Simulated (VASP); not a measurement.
Band gaps of ZrO2 (space group Fm-3m) from VASP (PAW), without and with spin-orbit coupling. Semilocal levels are at their own relaxed cell, hybrids and mBJ at PBE's; 0.00 means no gap at that level.

The cell of the PBEsol run:

```xyz
3
Lattice="0.0000 2.5337 2.5337 2.5337 0.0000 2.5337 2.5337 2.5337 0.0000" Properties=species:S:1:pos:R:3 pbc="T T T"
Zr     0.0000     0.0000     0.0000
O      1.2669     1.2669     1.2669
O      3.8006     3.8006     3.8006
```

```csv
level,gap without SOC (eV),gap with SOC (eV),shift (eV)
PBEsol,3.32,___,___
r2SCAN,3.87,___,___
```

**Question.** Fill in the missing entries.

**Answer.** 
- r2SCAN, gap with SOC (eV): 3.87
- r2SCAN, shift (eV): 0.00
- PBEsol, gap with SOC (eV): 3.31
- PBEsol, shift (eV): 0.00 (the gap goes from 3.316 to 3.314 eV; the step in the second decimal is rounding)

Only levels that ran to the end are used. Left out are those held back, those with too coarse a band path, GW runs whose mesh misses a band edge, hybrids' fits of cells that aren't cubic and levels without matching references; a question may draw on a part of the rest.

The structure comes from a computed database's ZrO2 entry (Fm-3m); how it stands against other phases isn't given here.
